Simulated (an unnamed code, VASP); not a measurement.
# Zr2NO2: VASP beside the unnamed code

One calculation is typed for both programs; each brings its own data sets. How far apart do they land? The cell is taken from a series of runs on this material, whose earlier steps may have relaxed, scaled, displaced or heated it; both programs get it as it stands.

Method: plane waves, with VASP 6.6.1 beside it; PBEsol, in the unnamed code.

## Step 1: The structure

The cell holds 5 atoms: 1 N, 2 Zr and 2 O. Cell: a = 3.229 Å, b = 3.229 Å, c = 32.600 Å, α = 90.0°, β = 90.0°, γ = 120.0°. Vacuum lies along c.

## Step 2: VASP: zone-centre phonons, PBEsol

Second derivatives magnify differences that forces hide, and they need a tight electronic threshold.

Lines of VASP's logs that name or quote its potential files are left out.

INCAR

```
SYSTEM = Zr2NO2
PREC = Accurate
ENCUT = 600
EDIFF = 1E-08
NELM = 120
ISMEAR = 1
SIGMA = 0.15
LREAL = .FALSE.
ALGO = Normal
GGA = PS
NBANDS = 26
LASPH = .TRUE.
LORBIT = 11
LWAVE = .FALSE.
LCHARG = .FALSE.
ISIF = 2
IBRION = 8
GGA_COMPAT = .FALSE.
NELMDL = -8
KPAR = 2
```

POSCAR

```
Zr2NO2
1.0
    3.2294046487      0.0000000000      0.0000000000
   -1.6147023243      2.7967464649      0.0000000000
    0.0000000000      0.0000000000     32.6000000000
N Zr O
1 2 2
Direct
    0.0000000000      0.0000000000      0.3067484663
    0.3333333333      0.6666666667      0.3479013735
    0.6666666667      0.3333333333      0.2655955592
    0.6666666667      0.3333333333      0.3776319884
    0.3333333333      0.6666666667      0.2358649442
```

KPOINTS

```
Automatic mesh
0
Gamma
12 12 1
0 0 0
```

Potentials, in the order of the species: N, Zr_sv and O (PBE family, release 64).

Command:

```bash
$ mpirun -np 2 vasp_std
```

Numbers of over 12 decimals in the logs are rounded to 6 here.

Output:

```text
[banner, memory and clock lines left out]
running    2 mpi-ranks, on    1 nodes
 distrk:  each k-point on    1 cores,    2 groups
 distr:  one band on    1 cores,    1 groups

 POSCAR found type information on POSCAR N ZrO
 POSCAR found :  3 types and       5 ions
|                                                                             |
|               ----> ADVICE to this user running VASP <----                  |
|                                                                             |
|     You enforced a specific xc type in the INCAR file but a different       |
|     [... a line on the potential file left out ...]
|     I HOPE YOU KNOW WHAT YOU ARE DOING!                                     |
|                                                                             |

 LDA part: xc-table for (Slater+PW92), standard interpolation
 POSCAR, INCAR and KPOINTS ok, starting setup
 FFT: planning ... GRIDC
 FFT: planning ... GRID_SOFT
 FFT: planning ... GRID
 WAVECAR not read
 entering main loop
       N       E                     dE             d eps       ncg     rms          rms(c)
DAV:   1     0.477957919807E+03    0.47796E+03   -0.20561E+04  1132   0.141E+03
DAV:   2     0.945670519063E+00   -0.47701E+03   -0.47031E+03  1338   0.373E+02
DAV:   3    -0.555376214215E+02   -0.56483E+02   -0.56102E+02  1434   0.123E+02
DAV:   4    -0.587373314532E+02   -0.31997E+01   -0.31929E+01  1628   0.283E+01
DAV:   5    -0.588810547608E+02   -0.14372E+00   -0.14369E+00  1512   0.422E+00
DAV:   6    -0.588835820499E+02   -0.25273E-02   -0.25271E-02  1476   0.674E-01
DAV:   7    -0.588837226689E+02   -0.14062E-03   -0.14062E-03  1448   0.103E-01
DAV:   8    -0.588837251365E+02   -0.24677E-05   -0.24671E-05  1532   0.185E-02    0.351E+01
DAV:   9    -0.506797434903E+02    0.82040E+01   -0.55176E+01  1200   0.434E+01    0.157E+01
DAV:  10    -0.504714574601E+02    0.20829E+00   -0.55862E+00  1236   0.139E+01    0.833E+00
DAV:  11    -0.503883090435E+02    0.83148E-01   -0.66960E-01  1370   0.561E+00    0.101E+00
DAV:  12    -0.503800343524E+02    0.82747E-02   -0.89872E-02  1528   0.206E+00    0.609E-01
DAV:  13    -0.503762832788E+02    0.37511E-02   -0.14189E-02  1200   0.970E-01    0.361E-01
DAV:  14    -0.503754755626E+02    0.80772E-03   -0.23624E-03  1266   0.337E-01    0.969E-02
[...]
DAV:  24    -0.503772255552E+02   -0.52360E-05   -0.14941E-07  1110   0.135E-03    0.397E-04
DAV:  25    -0.503772289321E+02   -0.33769E-05   -0.11076E-07  1036   0.118E-03    0.291E-04
DAV:  26    -0.503772298936E+02   -0.96152E-06   -0.58638E-09   886   0.517E-04    0.171E-04
DAV:  27    -0.503772304093E+02   -0.51564E-06    0.12596E-09   830   0.269E-04    0.600E-05
DAV:  28    -0.503772306981E+02   -0.28879E-06    0.46636E-09   608   0.157E-04    0.471E-05
DAV:  29    -0.503772308133E+02   -0.11527E-06    0.49908E-09   582   0.113E-04    0.272E-05
DAV:  30    -0.503772308492E+02   -0.35915E-07    0.51522E-09   548   0.799E-05    0.948E-06
DAV:  31    -0.503772308548E+02   -0.55311E-08    0.53698E-09   518   0.365E-05
   1 F= -.50377231E+02 E0= -.50375348E+02  d E =-.564943E-02
 Linear response reoptimize wavefunctions to high precision
DAV:   1    -0.503772308613E+02   -0.64811E-08    0.54077E-09   548   0.261E-05
DAV:   2    -0.503772308613E+02   -0.47294E-10    0.54333E-09   518   0.109E-05
DAV:   3    -0.503772308613E+02    0.47294E-10    0.54315E-09   508   0.599E-06
 Linear response DOF=           6
 Linear response progress:
  Degree of freedom:   1/  6
       N       E                     dE             d eps       ncg     rms          rms(c)
RMM:   1    -0.240119076226E+00   -0.24012E+00    0.39777E-03  4897   0.204E+00
RMM:   2    -0.227162885188E+00    0.12956E-01   -0.24891E-02  4450   0.561E-01    0.179E-01
RMM:   3    -0.228536039170E+00   -0.13732E-02   -0.38948E-03  4545   0.218E-01    0.929E-02
RMM:   4    -0.229702467320E+00   -0.11664E-02   -0.10035E-03  4463   0.129E-01    0.246E-02
RMM:   5    -0.229852532113E+00   -0.15006E-03   -0.33510E-04  5156   0.515E-02    0.997E-03
[...]
RMM:  14    -0.260785848161E+00   -0.12645E-06   -0.23749E-06  2256   0.469E-04    0.151E-04
RMM:  15    -0.260786018797E+00   -0.17064E-06   -0.12080E-06  2316   0.320E-04    0.702E-05
RMM:  16    -0.260785921163E+00    0.97634E-07   -0.60276E-07  2442   0.199E-04    0.157E-05
RMM:  17    -0.260785897350E+00    0.23813E-07   -0.56748E-07  2543   0.110E-04    0.737E-06
RMM:  18    -0.260785877738E+00    0.19612E-07   -0.31097E-07  2457   0.611E-05    0.107E-05
RMM:  19    -0.260785870984E+00    0.67542E-08   -0.22075E-07  2235   0.469E-05    0.562E-06
RMM:  20    -0.260785871396E+00   -0.41196E-09   -0.15007E-07  2319   0.322E-05    0.245E-06
RMM:  21    -0.260785873897E+00   -0.25009E-08   -0.95269E-08  2476   0.208E-05    0.229E-06
 first order change of Fermi-energy   0.57395E-03
 force on displaced ion       1 direction 3 :   0.000  -0.000 -16.106
 Linear response progress:
  Degree of freedom:   3/  6
       N       E                     dE             d eps       ncg     rms          rms(c)
RMM:   1    -0.692117350108E+00   -0.69212E+00    0.20523E+00  4516   0.118E+01
RMM:   2    -0.642426900742E+00    0.49690E-01   -0.15282E-01  6121   0.225E+00    0.246E-01
RMM:   3    -0.644512679671E+00   -0.20858E-02   -0.35866E-02  7995   0.708E-01    0.110E-01
[...]
RMM:   5    -0.894843548157E+00   -0.58624E-03   -0.13872E-03  2440   0.131E-01    0.603E-02
RMM:   6    -0.894898413529E+00   -0.54865E-04   -0.51785E-04  2345   0.792E-02    0.189E-02
RMM:   7    -0.894860828670E+00    0.37585E-04   -0.39200E-05  2331   0.453E-02    0.693E-03
RMM:   8    -0.894858654149E+00    0.21745E-05   -0.11251E-04  2481   0.233E-02    0.332E-03
RMM:   9    -0.894849499381E+00    0.91548E-05   -0.10059E-04  2550   0.144E-02    0.218E-03
RMM:  10    -0.894851689225E+00   -0.21898E-05   -0.39519E-05  2494   0.920E-03    0.140E-03
RMM:  11    -0.894862530998E+00   -0.10842E-04   -0.24270E-06  2455   0.617E-03    0.747E-04
RMM:  12    -0.894866033734E+00   -0.35027E-05   -0.12890E-05  2473   0.461E-03    0.631E-04
RMM:  13    -0.894866435415E+00   -0.40168E-06   -0.84953E-06  2513   0.315E-03    0.283E-04
RMM:  14    -0.894865908456E+00    0.52696E-06   -0.11975E-05  2618   0.212E-03    0.227E-04
[...]
RMM:  18    -0.894867542378E+00   -0.25008E-06   -0.21555E-06  2568   0.534E-04    0.427E-05
RMM:  19    -0.894867856039E+00   -0.31366E-06   -0.89335E-07  2544   0.393E-04    0.316E-05
RMM:  20    -0.894867947517E+00   -0.91478E-07   -0.11886E-06  2463   0.297E-04    0.285E-05
RMM:  21    -0.894867933312E+00    0.14205E-07   -0.33879E-07  2481   0.230E-04    0.106E-05
RMM:  22    -0.894867985603E+00   -0.52291E-07   -0.46726E-08  2475   0.175E-04    0.767E-06
RMM:  23    -0.894868018600E+00   -0.32997E-07    0.82741E-08  2535   0.127E-04    0.430E-06
RMM:  24    -0.894868056563E+00   -0.37963E-07   -0.26856E-07  2517   0.952E-05    0.266E-06
RMM:  25    -0.894868063241E+00   -0.66778E-08   -0.69012E-08  2542   0.725E-05    0.300E-06
 first order change of Fermi-energy   0.49191E+01
 force on displaced ion       2 direction 3 :  -0.000  -0.000 -27.601
 Linear response progress:
  Degree of freedom:   5/  6
       N       E                     dE             d eps       ncg     rms          rms(c)
RMM:   1    -0.373520003915E+00   -0.37352E+00    0.16309E-01  8841   0.310E+00
RMM:   2    -0.357270871277E+00    0.16249E-01   -0.24212E-02  7423   0.670E-01    0.261E-01
RMM:   3    -0.359219397230E+00   -0.19485E-02   -0.51524E-03  8191   0.264E-01    0.141E-01
RMM:   4    -0.360992863267E+00   -0.17735E-02   -0.10583E-03  7910   0.157E-01    0.316E-02
RMM:   5    -0.361303395681E+00   -0.31053E-03   -0.42849E-04  9181   0.653E-02    0.124E-02
RMM:   6    -0.361284327499E+00    0.19068E-04   -0.57582E-05  9355   0.242E-02    0.717E-03
RMM:   7    -0.361233876373E+00    0.50451E-04   -0.21804E-05  9395   0.132E-02    0.156E-03
RMM:   8    -0.361250137273E+00   -0.16261E-04   -0.15404E-05  9712   0.726E-03    0.110E-03
RMM:   9    -0.361255719295E+00   -0.55820E-05   -0.67235E-06 10026   0.379E-03    0.430E-04
RMM:  10    -0.361258667116E+00   -0.29478E-05   -0.45680E-06 10020   0.211E-03    0.305E-04
RMM:  11    -0.361256846144E+00    0.18210E-05   -0.30459E-06  9808   0.126E-03    0.139E-04
RMM:  12    -0.361256679720E+00    0.16642E-06   -0.15987E-06 10346   0.713E-04    0.157E-04
RMM:  13    -0.361256666780E+00    0.12941E-07   -0.12078E-06 10541   0.394E-04    0.165E-04
RMM:  14    -0.361256760610E+00   -0.93830E-07   -0.57049E-07  9803   0.243E-04    0.201E-04
RMM:  15    -0.361256918233E+00   -0.15762E-06   -0.34078E-07  8037   0.266E-04    0.474E-05
RMM:  16    -0.361256868484E+00    0.49748E-07   -0.26726E-07  8910   0.155E-04    0.628E-05
RMM:  17    -0.361256849054E+00    0.19430E-07   -0.16467E-07  9943   0.823E-05    0.601E-05
RMM:  18    -0.361256790865E+00    0.58189E-07   -0.12075E-07  8813   0.639E-05    0.657E-05
RMM:  19    -0.361256745453E+00    0.45412E-07   -0.71665E-08  9051   0.496E-05    0.490E-05
RMM:  20    -0.361256717784E+00    0.27669E-07   -0.67372E-08  8896   0.381E-05    0.358E-05
RMM:  21    -0.361256692797E+00    0.24987E-07   -0.45667E-08  9150   0.300E-05    0.248E-05
RMM:  22    -0.361256653239E+00    0.39557E-07   -0.39824E-08  8972   0.285E-05    0.126E-05
RMM:  23    -0.361256644947E+00    0.82920E-08   -0.27974E-08  9566   0.176E-05    0.784E-06
 first order change of Fermi-energy  -0.39772E-04
 force on displaced ion       4 direction 1 :  -6.341   0.003   0.002
 Linear response progress:
  Degree of freedom:   6/  6
       N       E                     dE             d eps       ncg     rms          rms(c)
RMM:   1    -0.408577542826E+00   -0.40858E+00    0.15885E-01  2128   0.300E+00
RMM:   2    -0.392686336656E+00    0.15891E-01   -0.22869E-02  1764   0.685E-01    0.407E-01
RMM:   3    -0.393704925785E+00   -0.10186E-02   -0.47033E-03  1901   0.263E-01    0.212E-01
RMM:   4    -0.394554765371E+00   -0.84984E-03   -0.13295E-03  1765   0.174E-01    0.827E-02
RMM:   5    -0.394701709707E+00   -0.14694E-03   -0.59630E-04  2140   0.841E-02    0.243E-02
RMM:   6    -0.394453572617E+00    0.24814E-03   -0.17891E-04  2176   0.403E-02    0.121E-02
RMM:   7    -0.394319354635E+00    0.13422E-03   -0.42146E-05  2223   0.209E-02    0.660E-03
RMM:   8    -0.394264858281E+00    0.54496E-04   -0.33531E-05  2271   0.114E-02    0.305E-03
RMM:   9    -0.394229993754E+00    0.34865E-04   -0.17696E-05  2178   0.744E-03    0.126E-03
RMM:  10    -0.394225917551E+00    0.40762E-05   -0.50214E-08  2352   0.400E-03    0.900E-04
RMM:  11    -0.394190036172E+00    0.35881E-04   -0.18244E-05  2190   0.499E-03    0.592E-04
RMM:  12    -0.394181570998E+00    0.84652E-05   -0.45985E-06  2280   0.237E-03    0.316E-04
RMM:  13    -0.394176797205E+00    0.47738E-05   -0.71383E-06  2345   0.132E-03    0.192E-04
RMM:  14    -0.394175889553E+00    0.90765E-06    0.91050E-07  2261   0.118E-03    0.247E-04
RMM:  15    -0.394175162678E+00    0.72687E-06   -0.58347E-07  2283   0.727E-04    0.771E-05
RMM:  16    -0.394174640123E+00    0.52256E-06    0.11941E-06  2433   0.400E-04    0.404E-05
RMM:  17    -0.394174527337E+00    0.11279E-06   -0.16593E-06  2277   0.252E-04    0.224E-05
RMM:  18    -0.394174480349E+00    0.46988E-07    0.41367E-08  2482   0.152E-04    0.165E-05
RMM:  19    -0.394174494113E+00   -0.13764E-07   -0.65534E-07  2167   0.128E-04    0.660E-06
RMM:  20    -0.394174445158E+00    0.48955E-07   -0.16707E-07  2176   0.956E-05    0.103E-05
RMM:  21    -0.394174390167E+00    0.54991E-07   -0.13251E-09  2203   0.700E-05    0.386E-06
RMM:  22    -0.394174395973E+00   -0.58064E-08   -0.43819E-08  2269   0.497E-05    0.222E-06
 first order change of Fermi-energy  -0.34466E+01
 force on displaced ion       4 direction 3 :   0.000   0.000 -14.392
 Linear response finished
```

(Part 1 of 2 ends here.)

[Lines on the potential files, build, host, timing and source positions are cut from VASP's logs without a mark.]

[Logs are printed without paths, hosts, clocks, repeated set-up lines and the standing remarks that a program may print on its own settings, such as how far it seeks lower states.]

[Hosts, paths, dates, database ids (printed as entryN), source tags and the programs' standing remarks are cut or masked in the printed files.]

[VASP runs that did not converge can be left out without a line of their own.]
